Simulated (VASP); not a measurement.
# AgF in VASP: notebook

AgF is run at these levels: PBE, r2SCAN; tasks: single point.

All numbers are computed with VASP 6.6.1; they aren't measurements. Logs are shortened: lines on timing, memory, paths and dates and some standing lists are left out, and cuts for length are marked.

**1. The cell of the first run**

The structure is tetragonal, space group I-4m2 (No. 119). The conventional cell has a = 3.782 Å, b = 3.782 Å, c = 5.534 Å, α = 90.00°, β = 90.00°, γ = 90.00°. Within 3.1 Å of Ag (site symmetry -4m2) lie 4 F at 2.34 Å. F (site symmetry -4m2) has 4 Ag at 2.34 Å within 3.1 Å.

**2. Single point, PBE (uniaxial z strain +3.5%)**

File INCAR:

```
SYSTEM = AgF
PREC = Accurate
ENCUT = 600
EDIFF = 1E-6
ISMEAR = -1
SIGMA = 0.02
LREAL = .False.
LASPH = .True.
NELM = 120
ALGO = Normal
ISIF = 2
LWAVE = .False.
LCHARG = .False.
GGA = PE
NBANDS = 16
GGA_COMPAT = .False.
```

File KPOINTS:

```
regular mesh
0
Gamma
  8 8 8
  0 0 0
```

File POSCAR:

```
AgF
1.0
    0.0000000000      2.6741814736      2.7669755707
    2.6741814736      0.0000000000      2.7669755707
    2.6741814736      2.6741814736      0.0000000000
Ag F
1 1
Direct
    0.0000000000      0.0000000000      0.0000000000
    0.2500000000      0.2500000000      0.2500000000
```

Potentials or basis: VASP PAW PBE potentials, release 64 (Ag, F).

Command:

```bash
> cat potpaw_PBE.64/Ag/POTCAR potpaw_PBE.64/F/POTCAR > POTCAR
> mpirun -np 1 vasp_std > vasp.out
```

OUTCAR:

```text
SYSTEM = AgF
   PREC = Accurate
   ENCUT = 600
   EDIFF = 1E-6
   ISMEAR = -1
   LREAL = .False.
   LASPH = .True.
   NELM = 120
   ISIF = 2
   GGA = PE

 ion  position               nearest neighbor table
   1  0.000  0.000  0.000-   2 2.34   2 2.34   2 2.34   2 2.34
   2  0.250  0.250  0.250-   1 2.34   1 2.34   1 2.34   1 2.34

  LATTYP: Found a body centered tetragonal cell.
 ALAT       =     3.7818637082
 C/A-ratio  =     1.4632867730

  Lattice vectors:

 A1 = (  -2.6741814736,   0.0000000000,   2.7669755707)
 A2 = (   2.6741814736,   0.0000000000,   2.7669755707)
 A3 = (   0.0000000000,   2.6741814736,  -2.7669755707)

Analysis of symmetry for initial positions (statically):
=====================================================================
 Subroutine PRICEL returns:
 Original cell was already a primitive cell.

 Routine SETGRP: Setting up the symmetry group for a
 body centered tetragonal supercell.

 Subroutine GETGRP returns: Found  8 space group operations
 (whereof  8 operations were pure point group operations)
 out of a pool of 16 trial point group operations.

The static configuration has the point symmetry D_2d.

Analysis of symmetry for dynamics (positions and initial velocities):
=====================================================================
 Subroutine PRICEL returns:
 Original cell was already a primitive cell.

 Routine SETGRP: Setting up the symmetry group for a
 body centered tetragonal supercell.

 Subroutine GETGRP returns: Found  8 space group operations
 (whereof  8 operations were pure point group operations)
 out of a pool of 16 trial point group operations.

The dynamic configuration has the point symmetry D_2d.

 Subroutine INISYM returns: Found  8 space group operations
 (whereof  8 operations are pure point group operations),
 and found     1 'primitive' translations

----------------------------------------------------------------------------------------

                                     Primitive cell

  volume of cell :      39.5746

  direct lattice vectors                    reciprocal lattice vectors
     0.000000000  2.674181474  2.766975571    -0.186973100  0.186973100  0.180702716
     2.674181474  0.000000000  2.766975571     0.186973100 -0.186973100  0.180702716
     2.674181474  2.674181474  0.000000000     0.186973100  0.186973100 -0.180702716

  length of vectors
     3.848038508  3.848038508  3.781863708     0.320267625  0.320267625  0.320267625

  position of ions in fractional coordinates (direct lattice)
     0.000000000  0.000000000  0.000000000
     0.250000000  0.250000000  0.250000000

  ion indices of the primitive-cell ions
   primitive index   ion index
                 1           1
                 2           2

----------------------------------------------------------------------------------------

 KPOINTS: regular mesh

Automatic generation of k-mesh.
 Grid dimensions read from file:
 generate k-points for:    8    8    8

 Generating k-lattice:

  Cartesian coordinates                     Fractional coordinates (reciprocal lattice)
    -0.023371637  0.023371637  0.022587839     0.125000000  0.000000000  0.000000000
     0.023371637 -0.023371637  0.022587839     0.000000000  0.125000000  0.000000000
     0.023371637  0.023371637 -0.022587839     0.000000000  0.000000000  0.125000000

  Length of vectors
     0.040033453  0.040033453  0.040033453

  Shift w.r.t. Gamma in fractional coordinates (k-lattice)
     0.000000000  0.000000000  0.000000000

 Subroutine IBZKPT returns following result:
 ===========================================

 Found     59 irreducible k-points:

 Following reciprocal coordinates:
            Coordinates               Weight
  0.000000  0.000000  0.000000      1.000000
  0.125000 -0.000000  0.000000      8.000000
  0.250000 -0.000000  0.000000      8.000000
  0.375000 -0.000000  0.000000      8.000000
  0.500000 -0.000000  0.000000      4.000000
  0.125000  0.125000  0.000000      2.000000
[... 16 lines left out ...]
  0.250000 -0.000000  0.125000     16.000000
  0.375000 -0.000000  0.125000     16.000000
 [... further k-points ...]
   k-points           NKPTS =     59   k-points in BZ     NKDIM =     59   number of bands    NBANDS=     16
   number of dos      NEDOS =    301   number of ions     NIONS =      2
   total plane-waves  NPLWV =  30720
   dimension x,y,z NGX =    32 NGY =   32 NGZ =   30
   dimension x,y,z NGXF=    64 NGYF=   64 NGZF=   60
   ions per type =               1   1
   NGX,Y,Z   is equivalent  to a cutoff of  13.82, 13.82, 13.19 a.u.
   NGXF,Y,Z  is equivalent  to a cutoff of  27.65, 27.65, 26.38 a.u.
 SYSTEM =  AgF
   PREC   = accura    normal or accurate (medium, high low for compatibility)
   ISTART =      0    job   : 0-new  1-cont  2-samecut
   ICHARG =      2    charge: 1-file 2-atom 10-const
   ISPIN  =      1    spin polarized calculation?
   LNONCOLLINEAR =      F non collinear calculations
   LSORBIT =      F    spin-orbit coupling
   LASPH  =      T    aspherical Exc in radial PAW
   ENCUT  =  600.0 eV  44.10 Ry    6.64 a.u.   7.69  7.69  7.55*2*pi/ulx,y,z
   NELM   =    120;   NELMIN=  2; NELMDL= -5     # of ELM steps
   EDIFF  = 0.1E-05   stopping-criterion for ELM
   LREAL  =      F    real-space projection
   EDIFFG = 0.1E-04   stopping-criterion for IOM
   NSW    =      0    number of steps for IOM
   IBRION =     -1    ionic relax: 0-MD 1-quasi-New 2-CG
   NFREE  =      0    steps in history (QN), initial steepest desc. (CG)
   ISIF   =      2    stress and relaxation
   ISYM   =      2    0-nonsym 1-usesym 2-fastsym
   POTIM  = 0.5000    time-step for ionic-motion
   TEBEG  =    0.0;   TEEND  =   0.0 temperature during run
   PSTRESS=    0.0 pullay stress
   NELECT =      18.0000    total number of electrons
   NUPDOWN=      -1.0000    fix difference up-down
   EMIN   =  10.00;   EMAX   =-10.00  energy-range for DOS
   EFERMI =   0.00;   METHOD = LEGACY
   ISMEAR =    -1;   SIGMA  =   0.02  broadening in eV -4-tet -1-fermi 0-gaus
   EFERMI_NEDOS =   21; number of points for ismear=-14 and -15
   IALGO  =     38    algorithm
   IMIX   =      4    mixing-type and parameters
     AMIX     =   0.40;   BMIX     =  1.00
     AMIX_MAG =   1.60;   BMIX_MAG =  1.00
  volume/ion in A,a.u.               =      19.79       133.53
  Fermi-wavevector in a.u.,A,eV,Ry     =   1.259003  2.379170 21.566427  1.585088
  Thomas-Fermi vector in A             =   2.392584
   LORBIT       =      0    0 simple, 1 ext, 2 COOP (PROOUT), +10 PAW based schemes
   GGA     = PE    functional components
   LHFCALC =     F    Hartree Fock is set to
   AEXX    =    0.0000 exact exchange contribution
   IVDW    =     0    specifies the selected vdW correction
   LEPSILON=     F    determine dielectric tensor
   LRPA    =     F    only Hartree local field effects (RPA)
 non-spin polarized calculation
  energy-cutoff  :      600.00
  volume of cell :       39.57
 maximum number of plane-waves:      1339
   NGX = 15   NGY = 15   NGZ = 15

 number of electron      17.9999995 magnetization

 Free energy of the ion-electron system (eV)
  ---------------------------------------------------
  ext. energy  EPLUGINS =         0.00000000
  ---------------------------------------------------
  free energy    TOTEN  =        -6.29731286 eV

  energy without entropy =       -6.29725601  energy(sigma->0) =       -6.29728443

 E-fermi :   1.0436     XC(G=0):  -8.8752

 val. band max:        0.9599991145   @ k =   0.0000   0.0000   0.0000
 cond. band min:       1.0947975251   @ k =   0.0000   0.0000   0.0000
 fundamental gap:      0.1347984105
 Fermi energy:         1.0435666409

 k-point     1 :       0.0000    0.0000    0.0000
  band No.  band energies     occupation
      1     -20.8117      2.00000
      2      -3.1993      2.00000
      3      -3.1588      2.00000
      4      -3.1588      2.00000
      5      -0.3895      2.00000
      6      -0.3422      2.00000
[... 8 lines left out ...]
     15      18.2592      0.00000
     16      18.7747      0.00000

 k-point     2 :       0.1250   -0.0000    0.0000
  band No.  band energies     occupation
      1     -20.8037      2.00000
      2      -3.2213      2.00000
      3      -3.1530      2.00000
      4      -3.1275      2.00000
      5      -0.3948      2.00000
      6      -0.3546      2.00000
[... 8 lines left out ...]
     15      18.2160      0.00000
     16      18.5292      0.00000

 k-point     3 :       0.2500   -0.0000    0.0000
  band No.  band energies     occupation
      1     -20.7845      2.00000
      2      -3.2578      2.00000
      3      -3.0958      2.00000
      4      -3.0545      2.00000
      5      -0.3807      2.00000
      6      -0.3609      2.00000
[... 8 lines left out ...]
     15      17.9326      0.00000
     16      18.2351      0.00000

 k-point     4 :       0.3750   -0.0000    0.0000
  band No.  band energies     occupation
      1     -20.7654      2.00000
      2      -3.2125      2.00000
      3      -3.0427      2.00000
      4      -2.9863      2.00000
      5      -0.3224      2.00000
      6      -0.3167      2.00000
[... 8 lines left out ...]
     15      17.9503      0.00000
     16      18.2581      0.00000
[... 324 lines left out ...]
 k-point    22 :       0.1250    0.0000    0.1250
  band No.  band energies     occupation
      1     -20.8009      2.00000
      2      -3.2433      2.00000
      3      -3.1524      2.00000
      4      -3.1027      2.00000
      5      -0.4141      2.00000
      6      -0.3461      2.00000
[... 8 lines left out ...]
     15      19.3341      0.00000
     16      19.8492      0.00000

 k-point    23 :       0.2500   -0.0000    0.1250
  band No.  band energies     occupation
      1     -20.7853      2.00000
      2      -3.2917      2.00000
      3      -3.0927      2.00000
      4      -3.0363      2.00000
      5      -0.4521      2.00000
      6      -0.3209      2.00000
[... 8 lines left out ...]
     15      18.6117      0.00000
     16      19.7478      0.00000

 k-point    24 :       0.3750   -0.0000    0.1250
  band No.  band energies     occupation
      1     -20.7663      2.00000
      2      -3.2449      2.00000
      3      -3.0368      2.00000
      4      -2.9720      2.00000
      5      -0.4224      2.00000
      6      -0.2786      2.00000
[... 8 lines left out ...]
     15      18.3338      0.00000
     16      19.2807      0.00000

 [... further k-points ...]
[... 5 lines left out ...]
  --------------------------------------------------------------------------------------
  -------------------------------------------------------------------------------------
  Total        0.2341203      0.2341203      0.2737847      0.0000000     -0.0000000     -0.0000000
  in kB        9.4783484      9.4783484     11.0841587      0.0000000     -0.0000000     -0.0000000
  external PRESSURE =      10.0136185 kB  Pullay stress =       0.0000000 kB

 VOLUME and BASIS-vectors are now :
 -----------------------------------------------------------------------------
  energy-cutoff  :      600.00
  volume of cell :       39.57
      direct lattice vectors                 reciprocal lattice vectors
     0.000000000  2.674181474  2.766975571    -0.186973100  0.186973100  0.180702716
     2.674181474  0.000000000  2.766975571     0.186973100 -0.186973100  0.180702716
     2.674181474  2.674181474  0.000000000     0.186973100  0.186973100 -0.180702716

 POSITION                                       TOTAL-FORCE (eV/Angst)
 -----------------------------------------------------------------------------------
      0.00000      0.00000      0.00000        -0.000000     -0.000000     -0.000000
      1.33709      1.33709      1.38349         0.000000      0.000000      0.000000
 -----------------------------------------------------------------------------------
    total drift:                                0.000003      0.000003      0.000004

  FREE ENERGIE OF THE ION-ELECTRON SYSTEM (eV)
  ---------------------------------------------------
  free  energy   TOTEN  =        -6.2973128561 eV

  energy  without entropy=       -6.2972560066  energy(sigma->0) =       -6.29728443
```

It took 48 s on 1 thread of Intel Xeon (Emerald Rapids), shared host; peak memory 0.2 GiB.

What came out:

* Free energy: -6.2973 eV
* Pressure: 1.0 GPa
* Band gap on the k mesh: 0.13 eV

Caveat: the cell differs from its parent crystal (uniaxial z strain +3.5%); the structure was generated, so it needn't be the stable form of AgF; semilocal functionals underestimate gaps, and a narrow one can read as zero. A k mesh can miss the band edges.

[end of part 1 of 2]
